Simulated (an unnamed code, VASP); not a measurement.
Zr2NF2 in VASP and in the unnamed code

```
Zr N F
1.0
     3.18660    0.00000    0.00000
    -1.59330    2.75967    0.00000
     0.00000    0.00000   34.00000
Zr N F
2 1 2
Direct
  0.33333 0.66667 0.53969
  0.66667 0.33333 0.46031
  0.00000 0.00000 0.50000
  0.00000 0.00000 0.58088
  0.00000 0.00000 0.41912
```

Change from the starting cell: biaxial strain +0.020, atoms relaxed.

Alike in both runs: task relaxation of the atoms; functional PBE; dispersion D3(BJ); k mesh 15 × 15 × 1; occupations gaussian, width 0.1 eV; no spin polarisation.

|  | VASP | unnamed code |
| --- | --- | --- |
| version | VASP 6.6.1 | unnamed code |
| potentials or method | VASP PAW PBE potentials, release 64 (Zr_sv, N, F) | scalar-relativistic, plane waves, PAW |
| plane-wave cutoff (eV) | 520 | 420 |
| valence electrons in the cell | 43 | 43 |

|  | VASP | unnamed code | unnamed code less VASP |
| --- | --- | --- | --- |
| gap on the k mesh at the Fermi level, each at its own relaxed structure (eV) | none | none | - |
| energy change over the relaxation (meV/atom) | -1 | -2 | -0.3 |

A gap of «none» marks a metal or a gap that the smearing closes. The unnamed code warned: «stress_scf_threshold_loose».

Caveats: an odd number of electrons without spin polarisation forces a metal; a magnetic or distorted state may lie lower.
